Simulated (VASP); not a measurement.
# LaPRuO (P4/nmm) in VASP: a series of runs, part 3 of 3

VASP 6.6.1. The steps go on from the part before.

## Step 6: Relaxation of cell and atoms, PBE+D3(BJ)

This run uses another cell than the first one, of 16.92 Å³/atom, 1.025 times its volume.

File INCAR:

```
SYSTEM = LaPRuO
PREC = Accurate
ENCUT = 600
EDIFF = 1E-7
ISMEAR = 0
SIGMA = 0.03
LREAL = .False.
LASPH = .True.
NELM = 80
ALGO = Normal
ISIF = 3
LWAVE = .False.
LCHARG = .False.
GGA = PE
IVDW = 12
IBRION = 2
NSW = 90
EDIFFG = -0.005
KPAR = 2
```

File KPOINTS:

```
regular mesh
0
Gamma
  8 8 4
  0 0 0
```

File POSCAR:

```
LaPRuO                                  
1.0
    4.0334893838      0.0000000000      0.0000000000
    0.0000000000      4.0334893838      0.0000000000
    0.0000000000      0.0000000000      8.3205281041
  La              P               Ru              O             
     2     2     2     2
Direct
     0.0000000000000000    0.5000000000000000    0.8532137215397236
     0.5000000000000000    0.0000000000000000    0.1467862784602763
     0.5000000000000000    0.0000000000000000    0.6390165695218558
     0.0000000000000000    0.5000000000000000    0.3609834304781444
     0.0000000000000000    0.0000000000000000    0.5000000000000000
     0.5000000000000000    0.5000000000000000    0.5000000000000000
     0.5000000000000000    0.5000000000000000    0.0000000000000000
     0.0000000000000000    0.0000000000000000    0.0000000000000000
```

Potentials or basis: VASP PAW PBE potentials, release 64 (La, P, Ru_pv, O).

Started as:

```bash
> cat potpaw_PBE.64/La/POTCAR potpaw_PBE.64/P/POTCAR potpaw_PBE.64/Ru_pv/POTCAR potpaw_PBE.64/O/POTCAR > POTCAR
> mpirun -np 2 vasp_std > vasp.out
```

OUTCAR:

```text
SYSTEM = LaPRuO
   PREC = Accurate
   ENCUT = 600
   EDIFF = 1E-7
   ISMEAR = 0
   LREAL = .False.
   LASPH = .True.
   NELM = 80
   ISIF = 3
   GGA = PE
   IVDW = 12
   IBRION = 2
   NSW = 90
   EDIFFG = -0.005
 IVDW          = 12

 ion  position               nearest neighbor table
   1  0.000  0.500  0.853-   7 2.36   8 2.36   8 2.36   7 2.36
   2  0.500  0.000  0.147-   7 2.36   8 2.36   7 2.36   8 2.36
   3  0.500  0.000  0.639-   5 2.32   6 2.32   6 2.32   5 2.32
   4  0.000  0.500  0.361-   5 2.32   6 2.32   5 2.32   6 2.32
   5  0.000  0.000  0.500-   3 2.32   4 2.32   4 2.32   3 2.32   6 2.85   6 2.85   6 2.85   6 2.85

   6  0.500  0.500  0.500-   3 2.32   4 2.32   3 2.32   4 2.32   5 2.85   5 2.85   5 2.85   5 2.85

   7  0.500  0.500  0.000-   1 2.36   2 2.36   2 2.36   1 2.36
   8  0.000  0.000  0.000-   1 2.36   2 2.36   1 2.36   2 2.36

  LATTYP: Found a simple tetragonal cell.
 ALAT       =     4.0334893838
 C/A-ratio  =     2.0628610398

  Lattice vectors:

 A1 = (   4.0334893838,   0.0000000000,   0.0000000000)
 A2 = (   0.0000000000,   4.0334893838,   0.0000000000)
 A3 = (   0.0000000000,   0.0000000000,   8.3205281041)

Analysis of symmetry for initial positions (statically):
=====================================================================
 Subroutine PRICEL returns:
 Original cell was already a primitive cell.

 Routine SETGRP: Setting up the symmetry group for a
 simple tetragonal supercell.

 Subroutine GETGRP returns: Found 16 space group operations
 (whereof  8 operations were pure point group operations)
 out of a pool of 16 trial point group operations.

The static configuration has the point symmetry D_2d.
 The point group associated with its full space group is D_4h.

Analysis of symmetry for dynamics (positions and initial velocities):
=====================================================================
 Subroutine PRICEL returns:
 Original cell was already a primitive cell.

 Routine SETGRP: Setting up the symmetry group for a
 simple tetragonal supercell.

 Subroutine GETGRP returns: Found 16 space group operations
 (whereof  8 operations were pure point group operations)
 out of a pool of 16 trial point group operations.

The dynamic configuration has the point symmetry D_2d.
 The point group associated with its full space group is D_4h.

 Subroutine INISYM returns: Found 16 space group operations
 (whereof  8 operations are pure point group operations),
 and found     1 'primitive' translations

----------------------------------------------------------------------------------------

                                     Primitive cell

  volume of cell :     135.3670

  direct lattice vectors                    reciprocal lattice vectors
     4.033489384  0.000000000  0.000000000     0.247924292  0.000000000  0.000000000
     0.000000000  4.033489384  0.000000000     0.000000000  0.247924292  0.000000000
     0.000000000  0.000000000  8.320528104     0.000000000  0.000000000  0.120184679

  length of vectors
     4.033489384  4.033489384  8.320528104     0.247924292  0.247924292  0.120184679

  position of ions in fractional coordinates (direct lattice)
     0.000000000  0.500000000  0.853213722
     0.500000000  0.000000000  0.146786278
     0.500000000  0.000000000  0.639016570
     0.000000000  0.500000000  0.360983430
     0.000000000  0.000000000  0.500000000
     0.500000000  0.500000000  0.500000000
     0.500000000  0.500000000  0.000000000
     0.000000000  0.000000000  0.000000000

  ion indices of the primitive-cell ions
   primitive index   ion index
                 1           1
                 2           2
                 3           3
                 4           4
                 5           5
                 6           6
                 7           7
                 8           8

----------------------------------------------------------------------------------------

 KPOINTS: regular mesh

Automatic generation of k-mesh.
 Grid dimensions read from file:
 generate k-points for:    8    8    4

 Generating k-lattice:

  Cartesian coordinates                     Fractional coordinates (reciprocal lattice)
     0.030990537  0.000000000  0.000000000     0.125000000  0.000000000  0.000000000
     0.000000000  0.030990537  0.000000000     0.000000000  0.125000000  0.000000000
     0.000000000  0.000000000  0.030046170     0.000000000  0.000000000  0.250000000

  Length of vectors
     0.030990537  0.030990537  0.030046170

  Shift w.r.t. Gamma in fractional coordinates (k-lattice)
     0.000000000  0.000000000  0.000000000

 Subroutine IBZKPT returns following result:
 ===========================================

 Found     45 irreducible k-points:

 Following reciprocal coordinates:
            Coordinates               Weight
  0.000000  0.000000  0.000000      1.000000
  0.125000  0.000000  0.000000      4.000000
  0.250000  0.000000  0.000000      4.000000
  0.375000  0.000000  0.000000      4.000000
  0.500000  0.000000  0.000000      2.000000
  0.125000  0.125000  0.000000      4.000000
[... 16 lines left out ...]
  0.375000  0.125000  0.250000     16.000000
  0.500000  0.125000  0.250000      8.000000
 [... further k-points ...]
   k-points           NKPTS =     45   k-points in BZ     NKDIM =     45   number of bands    NBANDS=     43
   number of dos      NEDOS =    301   number of ions     NIONS =      8
   total plane-waves  NPLWV =  71680
   dimension x,y,z NGX =    32 NGY =   32 NGZ =   70
   dimension x,y,z NGXF=    64 NGYF=   64 NGZF=  140
   ions per type =               2   2   2   2
   NGX,Y,Z   is equivalent  to a cutoff of  13.19, 13.19, 13.99 a.u.
   NGXF,Y,Z  is equivalent  to a cutoff of  26.38, 26.38, 27.97 a.u.
 SYSTEM =  LaPRuO
   PREC   = accura    normal or accurate (medium, high low for compatibility)
   ISTART =      0    job   : 0-new  1-cont  2-samecut
   ICHARG =      2    charge: 1-file 2-atom 10-const
   ISPIN  =      1    spin polarized calculation?
   LNONCOLLINEAR =      F non collinear calculations
   LSORBIT =      F    spin-orbit coupling
   LASPH  =      T    aspherical Exc in radial PAW
   ENCUT  =  600.0 eV  44.10 Ry    6.64 a.u.   8.06  8.06 16.62*2*pi/ulx,y,z
   NELM   =     80;   NELMIN=  2; NELMDL= -5     # of ELM steps
   EDIFF  = 0.1E-06   stopping-criterion for ELM
   LREAL  =      F    real-space projection
   EDIFFG = -.5E-02   stopping-criterion for IOM
   NSW    =     90    number of steps for IOM
   IBRION =      2    ionic relax: 0-MD 1-quasi-New 2-CG
   NFREE  =      1    steps in history (QN), initial steepest desc. (CG)
   ISIF   =      3    stress and relaxation
   ISYM   =      2    0-nonsym 1-usesym 2-fastsym
   POTIM  = 0.5000    time-step for ionic-motion
   TEBEG  =    0.0;   TEEND  =   0.0 temperature during run
   PSTRESS=    0.0 pullay stress
   NELECT =      72.0000    total number of electrons
   NUPDOWN=      -1.0000    fix difference up-down
   EMIN   =  10.00;   EMAX   =-10.00  energy-range for DOS
   EFERMI =   0.00;   METHOD = LEGACY
   ISMEAR =     0;   SIGMA  =   0.03  broadening in eV -4-tet -1-fermi 0-gaus
   EFERMI_NEDOS =   21; number of points for ismear=-14 and -15
   IALGO  =     38    algorithm
   IMIX   =      4    mixing-type and parameters
     AMIX     =   0.40;   BMIX     =  1.00
     AMIX_MAG =   1.60;   BMIX_MAG =  1.00
  volume/ion in A,a.u.               =      16.92       114.19
  Fermi-wavevector in a.u.,A,eV,Ry     =   1.326421  2.506572 23.937994  1.759393
  Thomas-Fermi vector in A             =   2.455809
   LORBIT       =      0    0 simple, 1 ext, 2 COOP (PROOUT), +10 PAW based schemes
   GGA     = PE    functional components
   LHFCALC =     F    Hartree Fock is set to
   AEXX    =    0.0000 exact exchange contribution
   IVDW    =    12    specifies the selected vdW correction
   LEPSILON=     F    determine dielectric tensor
   LRPA    =     F    only Hartree local field effects (RPA)
 conjugate gradient relaxation of ions
 non-spin polarized calculation
 Gauss-broadening in eV      SIGMA  =   0.03
  energy-cutoff  :      600.00
  volume of cell :      135.37
 maximum number of plane-waves:      4556
   NGX = 17   NGY = 17   NGZ = 33

--------------------------------------- Ionic step        1  -------------------------------------------

 number of electron      72.0000005 magnetization

 Free energy of the ion-electron system (eV)
  ---------------------------------------------------
  ext. energy  EPLUGINS =         0.00000000
  ---------------------------------------------------
  free energy    TOTEN  =       -65.46758399 eV

  energy without entropy =      -65.46616744  energy(sigma->0) =      -65.46687571

------------------------ aborting loop because EDIFF is reached ----------------------------------------

 Edisp (eV)   -3.17257

 E8    (eV) :    -1.4672
[... 83 lines left out ...]
--------------------------------------- Ionic step        3  -------------------------------------------

 number of electron      72.0000005 magnetization

 Free energy of the ion-electron system (eV)
  ---------------------------------------------------
  ext. energy  EPLUGINS =         0.00000000
  ---------------------------------------------------
  free energy    TOTEN  =       -65.46877089 eV

  energy without entropy =      -65.46736753  energy(sigma->0) =      -65.46806921

 E-fermi :   8.9368     XC(G=0): -11.1730

 val. band max:        8.9192833644   @ k =   0.1250   0.1250   0.2500
 cond. band min:       8.9444218416   @ k =   0.1250   0.1250   0.5000
 fundamental gap:      0.0251384772
 Fermi energy:         8.9368284210

 k-point     1 :       0.0000    0.0000    0.0000
  band No.  band energies     occupation
      1     -33.6849      2.00000
      2     -33.6849      2.00000
      3     -33.3887      2.00000
      4     -33.3887      2.00000
      5     -33.3021      2.00000
      6     -33.2258      2.00000
[... 1093 lines left out ...]
     42      12.0300      0.00000
     43      12.2093      0.00000

 [... further k-points ...]

------------------------ aborting loop because EDIFF is reached ----------------------------------------

 Edisp (eV)   -3.17140

 E8    (eV) :    -1.4667
[... 31 lines left out ...]
  FREE ENERGIE OF THE ION-ELECTRON SYSTEM (eV)
  ---------------------------------------------------
  free  energy   TOTEN  =       -68.6401712178 eV

  energy  without entropy=      -68.6387678558  energy(sigma->0) =      -68.63946954

 reached required accuracy - stopping structural energy minimisation
```

Run time: 6.7 min. Hardware: 2 MPI ranks of Intel Xeon Platinum 8259CL at 2.50GHz (Skylake/Cascade Lake), shared host; peak memory 0.51 GiB.

What came out:

```
Free energy                            : -68.6402 eV
Relaxed volume                         : 16.93 Å³/atom
Relaxed cell                           : a = 4.034 Å, b = 4.034 Å, c = 8.323 Å, α = 90.00°, β = 90.00°, γ = 90.00°
Space group after relaxing (to 0.05 Å) : P4/nmm (No. 129)
Energy gained by relaxing              : 0.0 meV/atom
Ionic steps                            : 3
Pressure after relaxing                : 0.0 GPa
Band gap on the k mesh                 : none (metal or under the smearing width)
Dispersion energy per atom             : -0.396 eV
```

Forces on the atoms (eV/Å):
```
La   0.000  0.000  0.002
La   0.000  0.000 -0.002
P    0.000  0.000  0.000
P    0.000  0.000  0.000
Ru   0.000  0.000  0.000
Ru   0.000  0.000  0.000
O    0.000  0.000  0.000
O    0.000  0.000  0.000
```

Final structure:
```xyz
8
Lattice="4.0337 0.0000 0.0000 0.0000 4.0337 0.0000 0.0000 0.0000 8.3227" Properties=species:S:1:pos:R:3 pbc="T T T"
La    0.0000    2.0168    7.1009
La    2.0168    0.0000    1.2218
P     2.0168    0.0000    5.3186
P     0.0000    2.0168    3.0041
Ru    0.0000    0.0000    4.1613
Ru    2.0168    2.0168    4.1613
O     2.0168    2.0168    0.0000
O     0.0000    0.0000    0.0000
```

Levels at points of the mesh, in eV from the Fermi level:
| k point | band 34 | band 35 | band 36 | band 37 | band 38 | band 39 |
| --- | --- | --- | --- | --- | --- | --- |
| (0.00, 0.00, 0.00) | -0.06 | 0.35 | 0.35 | 1.53 | 1.55 | 2.52 |
| (0.50, 0.00, 0.00) | -1.98 | -0.81 | -0.81 | 1.71 | 1.71 | 1.92 |
| (0.50, 0.50, 0.00) | -1.79 | -0.72 | -0.72 | -0.66 | -0.66 | 1.77 |
| (0.00, 0.00, 0.50) | 0.10 | 0.34 | 0.34 | 1.24 | 1.53 | 1.94 |
| (0.50, 0.00, 0.50) | -1.94 | -0.91 | -0.91 | 1.89 | 1.89 | 2.07 |
| (0.50, 0.50, 0.50) | -1.89 | -0.73 | -0.73 | -0.66 | -0.66 | 1.77 |

Caveat: pairwise dispersion overbinds metals, which lowers pressure and volume. The run has no spin-orbit coupling, so splittings on La are missing.

## Step 7: Overview

| level | potentials or basis | gap on the mesh (eV) | pressure (GPa) | relaxed volume (Å³/atom) |
| --- | --- | --- | --- | --- |
| LDA | VASP PAW LDA potentials, release 64 (La, P, Ru_pv, O) | none | 0.0 | 16.50 |
| PBE | VASP PAW PBE potentials, release 64 (La, P, Ru_pv, O) | none | 0.0 | - |
| PBE+D3(BJ) | VASP PAW PBE potentials, release 64 (La, P, Ru_pv, O) | none | 0.0 | 16.93 |

Alike in all rows: task relaxation of cell and atoms; no spin polarisation; cell relaxed; k mesh 8 × 8 × 4; cutoff (eV) 600; smearing gaussian 0.03 eV.

Caveats: the relaxation stopped at its first step, so nothing moved (some runs); pairwise dispersion overbinds metals, which lowers pressure and volume (some runs).

Absolute energies hang on the potentials; compare differences alone.
